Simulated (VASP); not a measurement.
The cell holds one SnTe (rock salt) (100) slab, with vacuum along c, ions free to move until forces fall under 0.03 eV/Å, no reconstruction beyond this cell, dipole correction on. Ionisation potential and electron affinity count from the slab's own band edges as sampled on the k-mesh, surface states included. The odd Γ-centred mesh misses the zone-edge point X̄, onto which the band edges of bulk SnTe at L project, so the ionisation potential is an upper bound and the electron affinity a lower bound for this four-layer slab at this level.

Given:

```yaml
crystal:
  lattice:
    - [4.44451, 0.00000, 0.00000]
    - [0.00000, 4.44451, 0.00000]
    - [0.00000, 0.00000, 27.48905]
  atoms:
    - { symbol: Sn, position: [0.00000, 0.50000, 0.33562] }
    - { symbol: Sn, position: [0.50000, 0.00000, 0.43668] }
    - { symbol: Sn, position: [0.00000, 0.50000, 0.56332] }
    - { symbol: Sn, position: [0.50000, 0.00000, 0.66438] }
    - { symbol: Te, position: [0.00000, 0.50000, 0.44322] }
    - { symbol: Te, position: [0.50000, 0.00000, 0.32796] }
    - { symbol: Te, position: [0.00000, 0.50000, 0.67204] }
    - { symbol: Te, position: [0.50000, 0.00000, 0.55678] }
```

Level of theory: PBEsol GGA, VASP's PBE PAW potentials (set 64) (plane waves; VASP). Settings: 400 eV cut-off, 5×5×1 Γ-centred mesh, Gaussian smearing of 0.050 eV, potentials Sn_d Te.

Slab and bulk use different k-meshes, so the surface energy is good to a few per cent at best.

```
Quantity                 Result
--------------------  ---------
surface energy        0.23 J/m²
ionisation potential    4.18 eV
electron affinity       3.57 eV
```

The cell is a thin slab with vacuum, built from SnTe (rock salt, which distorts at low temperature): (100) face.
